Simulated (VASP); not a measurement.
# HoSb (F-43m) in VASP: notebook

HoSb is run at these levels: PBEsol; tasks: single point.

All numbers are computed with VASP 6.6.1; they aren't measurements. Logs are shortened: lines on timing, memory, paths and dates and some standing lists are left out, and cuts for length are marked.

**1. The cell of the first run**

Symmetry: F-43m, No. 216, cubic system. The conventional cell has a = 6.732 Å, b = 6.732 Å, c = 6.732 Å, α = 90.00°, β = 90.00°, γ = 90.00°. Within 3.8 Å of Ho (site symmetry -43m) lie 4 Sb at 2.91 Å. Sb (site symmetry -43m) has 4 Ho at 2.91 Å within 3.8 Å.

**2. Single point, PBEsol, collinear spin, ferromagnetic start**

INCAR reads:

```
ALGO = Normal
EDIFF = 1E-6
ENCUT = 520
GGA = PS
ISIF = 2
ISMEAR = 0
ISPIN = 2
LASPH = T
LCHARG = F
LMAXMIX = 6
LORBIT = 11
LREAL = F
LWAVE = F
MAGMOM = 4 0
NBANDS = 24
NELM = 150
PREC = Accurate
SIGMA = 0.05
```

KPOINTS reads:

```
k-points
0
Gamma
  8 8 8
```

POSCAR reads:

```
HoSb
1.0
    0.0000000000      3.3658827873      3.3658827873
    3.3658827873      0.0000000000      3.3658827873
    3.3658827873      3.3658827873      0.0000000000
Ho Sb
1 1
Direct
    0.0000000000      0.0000000000      0.0000000000
    0.2500000000      0.2500000000      0.2500000000
```

Potentials or basis: VASP PAW PBE potentials, release 64 (Ho, Sb).

Run with:

```console
$ cat potpaw_PBE.64/Ho/POTCAR potpaw_PBE.64/Sb/POTCAR > POTCAR
$ mpirun -np 1 vasp_std > vasp.out
```

OUTCAR:

```text
EDIFF = 1E-6
   ENCUT = 520
   GGA = PS
   ISIF = 2
   ISMEAR = 0
   ISPIN = 2
   LASPH = T
   LORBIT = 11
   LREAL = F
   NELM = 150
   PREC = Accurate

 ion  position               nearest neighbor table
   1  0.000  0.000  0.000-   2 2.91   2 2.91   2 2.91   2 2.91
   2  0.250  0.250  0.250-   1 2.91   1 2.91   1 2.91   1 2.91

  LATTYP: Found a face centered cubic cell.
 ALAT       =     6.7317655746

  Lattice vectors:

 A1 = (   0.0000000000,   3.3658827873,   3.3658827873)
 A2 = (   3.3658827873,   0.0000000000,   3.3658827873)
 A3 = (   3.3658827873,   3.3658827873,   0.0000000000)

Analysis of symmetry for initial positions (statically):
=====================================================================
 Subroutine PRICEL returns:
 Original cell was already a primitive cell.

 Routine SETGRP: Setting up the symmetry group for a
 face centered cubic supercell.

 Subroutine GETGRP returns: Found 24 space group operations
 (whereof 24 operations were pure point group operations)
 out of a pool of 48 trial point group operations.

The static configuration has the point symmetry T_d .

Analysis of symmetry for dynamics (positions and initial velocities):
=====================================================================
 Subroutine PRICEL returns:
 Original cell was already a primitive cell.

 Routine SETGRP: Setting up the symmetry group for a
 face centered cubic supercell.

 Subroutine GETGRP returns: Found 24 space group operations
 (whereof 24 operations were pure point group operations)
 out of a pool of 48 trial point group operations.

The dynamic configuration has the point symmetry T_d .

Analysis of structural, dynamic, and magnetic symmetry:
=====================================================================
 Subroutine PRICEL returns:
 Original cell was already a primitive cell.

 Routine SETGRP: Setting up the symmetry group for a
 face centered cubic supercell.

 Subroutine GETGRP returns: Found 24 space group operations
 (whereof 24 operations were pure point group operations)
 out of a pool of 48 trial point group operations.

The overall configuration has the point symmetry T_d .

 Subroutine INISYM returns: Found 24 space group operations
 (whereof 24 operations are pure point group operations),
 and found     1 'primitive' translations

----------------------------------------------------------------------------------------

                                     Primitive cell

  volume of cell :      76.2653

  direct lattice vectors                    reciprocal lattice vectors
     0.000000000  3.365882787  3.365882787    -0.148549439  0.148549439  0.148549439
     3.365882787  0.000000000  3.365882787     0.148549439 -0.148549439  0.148549439
     3.365882787  3.365882787  0.000000000     0.148549439  0.148549439 -0.148549439

  length of vectors
     4.760077087  4.760077087  4.760077087     0.257295176  0.257295176  0.257295176

  position of ions in fractional coordinates (direct lattice)
     0.000000000  0.000000000  0.000000000
     0.250000000  0.250000000  0.250000000

  ion indices of the primitive-cell ions
   primitive index   ion index
                 1           1
                 2           2

----------------------------------------------------------------------------------------

 KPOINTS: k-points

Automatic generation of k-mesh.
 Grid dimensions read from file:
 generate k-points for:    8    8    8

 Generating k-lattice:

  Cartesian coordinates                     Fractional coordinates (reciprocal lattice)
    -0.018568680  0.018568680  0.018568680     0.125000000  0.000000000  0.000000000
     0.018568680 -0.018568680  0.018568680     0.000000000  0.125000000  0.000000000
     0.018568680  0.018568680 -0.018568680     0.000000000  0.000000000  0.125000000

  Length of vectors
     0.032161897  0.032161897  0.032161897

  Shift w.r.t. Gamma in fractional coordinates (k-lattice)
     0.000000000  0.000000000  0.000000000

 Subroutine IBZKPT returns following result:
 ===========================================

 Found     29 irreducible k-points:

 Following reciprocal coordinates:
            Coordinates               Weight
  0.000000  0.000000  0.000000      1.000000
  0.125000  0.000000  0.000000      8.000000
  0.250000  0.000000  0.000000      8.000000
  0.375000  0.000000  0.000000      8.000000
  0.500000  0.000000  0.000000      4.000000
  0.125000  0.125000  0.000000      6.000000
[... 16 lines left out ...]
  0.500000  0.250000  0.125000     48.000000
 -0.375000  0.250000  0.125000     24.000000
 [... further k-points ...]
   k-points           NKPTS =     29   k-points in BZ     NKDIM =     29   number of bands    NBANDS=     24
   number of dos      NEDOS =    301   number of ions     NIONS =      2
   total plane-waves  NPLWV =  46656
   dimension x,y,z NGX =    36 NGY =   36 NGZ =   36
   dimension x,y,z NGXF=    72 NGYF=   72 NGZF=   72
   ions per type =               1   1
   NGX,Y,Z   is equivalent  to a cutoff of  12.57, 12.57, 12.57 a.u.
   NGXF,Y,Z  is equivalent  to a cutoff of  25.15, 25.15, 25.15 a.u.
 SYSTEM =  unknown system
   PREC   = accura    normal or accurate (medium, high low for compatibility)
   ISTART =      0    job   : 0-new  1-cont  2-samecut
   ICHARG =      2    charge: 1-file 2-atom 10-const
   ISPIN  =      2    spin polarized calculation?
   LNONCOLLINEAR =      F non collinear calculations
   LSORBIT =      F    spin-orbit coupling
   LASPH  =      T    aspherical Exc in radial PAW
   ENCUT  =  520.0 eV  38.22 Ry    6.18 a.u.   8.85  8.85  8.85*2*pi/ulx,y,z
   NELM   =    150;   NELMIN=  2; NELMDL= -5     # of ELM steps
   EDIFF  = 0.1E-05   stopping-criterion for ELM
   LREAL  =      F    real-space projection
   EDIFFG = 0.1E-04   stopping-criterion for IOM
   NSW    =      0    number of steps for IOM
   IBRION =     -1    ionic relax: 0-MD 1-quasi-New 2-CG
   NFREE  =      0    steps in history (QN), initial steepest desc. (CG)
   ISIF   =      2    stress and relaxation
   ISYM   =      2    0-nonsym 1-usesym 2-fastsym
   POTIM  = 0.5000    time-step for ionic-motion
   TEBEG  =    0.0;   TEEND  =   0.0 temperature during run
   PSTRESS=    0.0 pullay stress
   NELECT =      26.0000    total number of electrons
   NUPDOWN=      -1.0000    fix difference up-down
   EMIN   =  10.00;   EMAX   =-10.00  energy-range for DOS
   EFERMI =   0.00;   METHOD = LEGACY
   ISMEAR =     0;   SIGMA  =   0.05  broadening in eV -4-tet -1-fermi 0-gaus
   EFERMI_NEDOS =   21; number of points for ismear=-14 and -15
   IALGO  =     38    algorithm
   IMIX   =      4    mixing-type and parameters
     AMIX     =   0.40;   BMIX     =  1.00
     AMIX_MAG =   1.60;   BMIX_MAG =  1.00
  volume/ion in A,a.u.               =      38.13       257.33
  Fermi-wavevector in a.u.,A,eV,Ry     =   1.143643  2.161171 17.795308  1.307918
  Thomas-Fermi vector in A             =   2.280337
   LORBIT       =     11    0 simple, 1 ext, 2 COOP (PROOUT), +10 PAW based schemes
   GGA     = PS    functional components
   LHFCALC =     F    Hartree Fock is set to
   AEXX    =    0.0000 exact exchange contribution
   IVDW    =     0    specifies the selected vdW correction
   LEPSILON=     F    determine dielectric tensor
   LRPA    =     F    only Hartree local field effects (RPA)
 spin polarized calculation
 Gauss-broadening in eV      SIGMA  =   0.05
  energy-cutoff  :      520.00
  volume of cell :       76.27
 maximum number of plane-waves:      2085
   NGX = 17   NGY = 17   NGZ = 17

 number of electron      25.9999992 magnetization       3.9995694

 Free energy of the ion-electron system (eV)
  ---------------------------------------------------
  ext. energy  EPLUGINS =         0.00000000
  ---------------------------------------------------
  free energy    TOTEN  =       -11.87496961 eV

  energy without entropy =      -11.85797140  energy(sigma->0) =      -11.86647051

 E-fermi :   1.9234     XC(G=0):  -8.7351

 val. band max:        1.9230458961   @ k =   0.5000   0.3750   0.0000
 cond. band min:       1.9295681047   @ k =  -0.3750   0.3750   0.1250
 fundamental gap:      0.0065222086
 Fermi energy:         1.9234180832

 spin component 1

 k-point     1 :       0.0000    0.0000    0.0000
  band No.  band energies     occupation
      1     -46.0560      1.00000
      2     -20.9715      1.00000
      3     -20.9715      1.00000
      4     -20.9715      1.00000
      5      -6.6449      1.00000
      6      -1.1841      1.00000
[... 16 lines left out ...]
     23       9.8259      0.00000
     24       9.8259      0.00000
[... 598 lines left out ...]
      2     -21.0186      1.00000
      3     -20.9901      1.00000
      4     -20.9827      1.00000
      5      -5.8046      1.00000
      6      -1.2191      1.00000
[... 16 lines left out ...]
     23      10.8588      0.00000
     24      11.9790      0.00000

 [... further k-points ...]

 spin component 2

 k-point     1 :       0.0000    0.0000    0.0000
  band No.  band energies     occupation
      1     -44.4277      1.00000
      2     -19.8045      1.00000
      3     -19.8044      1.00000
      4     -19.8044      1.00000
      5      -6.4714      1.00000
      6       1.2336      1.00000
[... 16 lines left out ...]
     23      10.2122      0.00000
     24      10.2122      0.00000
[... 598 lines left out ...]
      2     -19.8617      1.00000
      3     -19.8267      1.00000
      4     -19.8178      1.00000
      5      -5.6164      1.00000
      6       0.1675      1.00000
[... 16 lines left out ...]
     23      11.2217      0.00000
     24      12.2258      0.00000

 [... further k-points ...]

------------------------ aborting loop because EDIFF is reached ----------------------------------------

  FORCE on cell =-STRESS in cart. coord.  units (eV):
  Direction    XX          YY          ZZ          XY          YZ          ZX
  --------------------------------------------------------------------------------------
  -------------------------------------------------------------------------------------
  Total        1.4865017      1.4865017      1.4865017      0.0000000      0.0000000     -0.0000000
  in kB       31.2283491     31.2283491     31.2283491      0.0000000      0.0000000     -0.0000000
  external PRESSURE =      31.2283491 kB  Pullay stress =       0.0000000 kB

 VOLUME and BASIS-vectors are now :
 -----------------------------------------------------------------------------
  energy-cutoff  :      520.00
  volume of cell :       76.27
      direct lattice vectors                 reciprocal lattice vectors
     0.000000000  3.365882787  3.365882787    -0.148549439  0.148549439  0.148549439
     3.365882787  0.000000000  3.365882787     0.148549439 -0.148549439  0.148549439
     3.365882787  3.365882787  0.000000000     0.148549439  0.148549439 -0.148549439

 POSITION                                       TOTAL-FORCE (eV/Angst)
 -----------------------------------------------------------------------------------
      0.00000      0.00000      0.00000        -0.000000     -0.000000     -0.000000
      1.68294      1.68294      1.68294         0.000000      0.000000      0.000000
 -----------------------------------------------------------------------------------
    total drift:                               -0.000000     -0.000000     -0.000000

  FREE ENERGIE OF THE ION-ELECTRON SYSTEM (eV)
  ---------------------------------------------------
  free  energy   TOTEN  =       -11.8749696145 eV

  energy  without entropy=      -11.8579713977  energy(sigma->0) =      -11.86647051

 total charge

# of ion       s       p       d       f       tot
--------------------------------------------------
    1        2.087   5.729   0.445  10.242  18.502
    2        1.136   1.474   0.007   0.000   2.616
--------------------------------------------------
tot          3.223   7.202   0.451  10.242  21.118

 magnetization (x)

# of ion       s       p       d       f       tot
--------------------------------------------------
    1        0.005  -0.019   0.062   3.601   3.649
    2       -0.003   0.099   0.001   0.000   0.097
--------------------------------------------------
tot          0.002   0.080   0.062   3.601   3.746
```

Wall time 5.4 min (1 thread of AMD EPYC 7R43 (Zen 3), shared host); peak memory 0.28 GiB.

Results:

```yaml
Free_energy: -11.8750 eV
Pressure: 3.1 GPa
Band_gap_on_the_k_mesh: zero (filled and empty bands overlap)
Net_moment: 4.00 μB per cell
Site_moments: Ho +3.65; Sb +0.10 μB
Valence_electrons_inside_the_program's_atomic_spheres: Ho 18.50; Sb 2.62
```

Levels at points of the mesh, in eV from the Fermi level:
Spin up:
```tsv
k point	band 11	band 12	band 13	band 14	band 15	band 16	band 17	band 18	band 19	band 20
(0.00, 0.00, 0.00)	-2.47	-2.27	-0.74	-0.74	-0.74	2.80	3.12	3.12	6.65	6.65
(0.50, 0.00, 0.00)	-2.44	-2.40	-2.04	-0.49	-0.49	2.95	3.42	3.42	4.74	4.81
(0.50, 0.50, 0.00)	-2.43	-2.41	-2.08	-0.14	-0.14	1.30	2.68	3.94	4.05	4.05
```
Spin down:
```
           k point  band 7  band 8  band 9  band 10  band 11  band 12  band 13  band 14  band 15  band 16
(0.00, 0.00, 0.00)   -0.69   -0.69   -0.46     0.04     0.04     0.04     0.59     0.59     0.59     2.96
(0.50, 0.00, 0.00)   -0.46   -0.46   -0.41    -0.13     0.03     0.03     0.59     0.61     0.61     3.28
(0.50, 0.50, 0.00)   -0.39   -0.21   -0.21    -0.09    -0.01    -0.01     0.55     0.76     0.76     1.50
```

Caveat: the magnetic or orbital state may not be the lowest; the PAW data sets were made with another functional, which shifts forces and pressure a little; spin-orbit coupling is left out, which moves the levels of the heavy elements; semilocal functionals describe open f shells poorly, which spoils levels, moments and volumes. The state reached can hang on the start; a lower one may exist.

**3. Single point, PBEsol, collinear spin, ferromagnetic start**

This run uses another cell than the first one, of 40.90 Å³/atom.

INCAR reads:

```
SYSTEM = HoSb
ALGO     = Normal         ! electronic algorithm
EDIFF    = 1E-7           ! SCF threshold, eV
ENCUT    = 520            ! plane-wave cutoff, eV
GGA      = PS             ! functional
ISIF     = 2              ! what is computed and relaxed
ISMEAR   = 0              ! smearing method
ISPIN    = 2              ! spin polarisation
LASPH    = .True.         ! aspherical terms in the spheres
LCHARG   = .False.        ! write CHGCAR
LMAXMIX  = 6              ! l up to which the mixer works
LORBIT   = 11             ! projections on sites
LREAL    = .False.        ! projectors in reciprocal space
LWAVE    = .False.        ! write WAVECAR
MAGMOM   = 4.11 0         ! initial moments
NBANDS   = 24             ! bands
NELM     = 150            ! most SCF steps
PREC     = Accurate       ! precision mode
SIGMA    = 0.05           ! smearing width, eV
```

KPOINTS reads:

```
k-points
0
Gamma
  8 8 8
  0 0 0
```

POSCAR reads:

```
HoSb
1.0
    0.0000000000      3.4455113440      3.4455113440
    3.4455113440      0.0000000000      3.4455113440
    3.4455113440      3.4455113440      0.0000000000
Ho Sb
1 1
Direct
    0.0000000000      0.0000000000      0.0000000000
    0.2500000000      0.2500000000      0.2500000000
```

Potentials or basis: VASP PAW PBE potentials, release 64 (Ho, Sb).

Run with:

```console
$ cat potpaw_PBE.64/Ho/POTCAR potpaw_PBE.64/Sb/POTCAR > POTCAR
$ mpirun -np 1 vasp_std > vasp.out
```

Wall time 6.2 min (1 thread of AMD EPYC 7R43 (Zen 3), shared host); peak memory 0.27 GiB.

Results (log left out):

- Free energy: -11.9345 eV
- Pressure: 0.4 GPa
- Band gap on the k mesh: zero (filled and empty bands overlap)
- Net moment: 4.00 μB per cell
- Site moments: Ho +3.62; Sb +0.10 μB
- Valence electrons inside the program's atomic spheres: Ho 18.47; Sb 2.58

Levels at points of the mesh, in eV from the Fermi level:
Spin up:
```csv
k point,band 11,band 12,band 13,band 14,band 15,band 16,band 17,band 18,band 19,band 20
"(0.00, 0.00, 0.00)",-2.43,-2.25,-0.66,-0.66,-0.66,2.54,3.10,3.10,6.42,6.42
"(0.50, 0.00, 0.00)",-2.40,-2.35,-1.96,-0.44,-0.44,2.87,3.36,3.36,4.54,4.62
"(0.50, 0.50, 0.00)",-2.40,-2.38,-2.02,-0.17,-0.17,1.39,2.59,3.86,3.95,3.95
```
Spin down:
| k point | band 7 | band 8 | band 9 | band 10 | band 11 | band 12 | band 13 | band 14 | band 15 | band 16 |
| --- | --- | --- | --- | --- | --- | --- | --- | --- | --- | --- |
| (0.00, 0.00, 0.00) | -0.60 | -0.60 | -0.45 | 0.04 | 0.04 | 0.04 | 0.60 | 0.60 | 0.60 | 2.70 |
| (0.50, 0.00, 0.00) | -0.41 | -0.40 | -0.40 | -0.12 | 0.03 | 0.03 | 0.60 | 0.62 | 0.62 | 3.19 |
| (0.50, 0.50, 0.00) | -0.39 | -0.20 | -0.20 | -0.09 | -0.01 | -0.01 | 0.57 | 0.74 | 0.74 | 1.60 |

Caveat: the magnetic or orbital state may not be the lowest; the PAW data sets were made with another functional, which shifts forces and pressure a little; spin-orbit coupling is left out, which moves the levels of the heavy elements; semilocal functionals describe open f shells poorly, which spoils levels, moments and volumes. The state reached can hang on the start; a lower one may exist.

**4. Single point, PBEsol, collinear spin, ferromagnetic start (40.90 Å³/atom)**

This run uses another cell than the first one, of 40.90 Å³/atom.

INCAR reads:

```
  ALGO = Normal
  EDIFF = 1E-6
  ENCUT = 520
  GGA = PS
  ISIF = 2
  ISMEAR = 0
  ISPIN = 2
  LASPH = T
  LCHARG = F
  LMAXMIX = 6
  LORBIT = 11
  LREAL = F
  LWAVE = F
  MAGMOM = 4.12 0
  NBANDS = 24
  NELM = 150
  PREC = Accurate
  SIGMA = 0.05
```

KPOINTS reads:

```
k-points
0
Gamma
  8 8 8
```

POSCAR is that of step 3.

Run with:

```console
$ cat potpaw_PBE.64/Ho/POTCAR potpaw_PBE.64/Sb/POTCAR > POTCAR
$ mpirun -np 1 vasp_std > vasp.out
```

It took 5.6 min on 1 thread of AMD EPYC 7R43 (Zen 3), shared host; peak memory 0.27 GiB.

The run converged. Its results:

- Free energy: -11.9345 eV
- Pressure: 0.4 GPa
- Band gap on the k mesh: zero (filled and empty bands overlap)
- Net moment: 4.00 μB per cell
- Site moments: Ho +3.62; Sb +0.10 μB
- Valence electrons inside the program's atomic spheres: Ho 18.47; Sb 2.58

Levels at points of the mesh, in eV from the Fermi level:
Spin up:
```
           k point  band 11  band 12  band 13  band 14  band 15  band 16  band 17  band 18  band 19  band 20
(0.00, 0.00, 0.00)    -2.43    -2.25    -0.66    -0.66    -0.66     2.54     3.10     3.10     6.42     6.42
(0.50, 0.00, 0.00)    -2.40    -2.35    -1.96    -0.44    -0.44     2.87     3.36     3.36     4.54     4.62
(0.50, 0.50, 0.00)    -2.40    -2.38    -2.02    -0.17    -0.17     1.39     2.59     3.86     3.95     3.95
```
Spin down:
| k point | band 9 | band 10 | band 11 | band 12 | band 13 | band 14 |
| --- | --- | --- | --- | --- | --- | --- |
| (0.00, 0.00, 0.00) | -0.45 | 0.04 | 0.04 | 0.04 | 0.60 | 0.60 |
| (0.50, 0.00, 0.00) | -0.40 | -0.12 | 0.03 | 0.03 | 0.60 | 0.62 |
| (0.50, 0.50, 0.00) | -0.20 | -0.09 | -0.01 | -0.01 | 0.57 | 0.74 |

Caveat: the magnetic or orbital state may not be the lowest; the PAW data sets were made with another functional, which shifts forces and pressure a little; spin-orbit coupling is left out, which moves the levels of the heavy elements; semilocal functionals describe open f shells poorly, which spoils levels, moments and volumes.
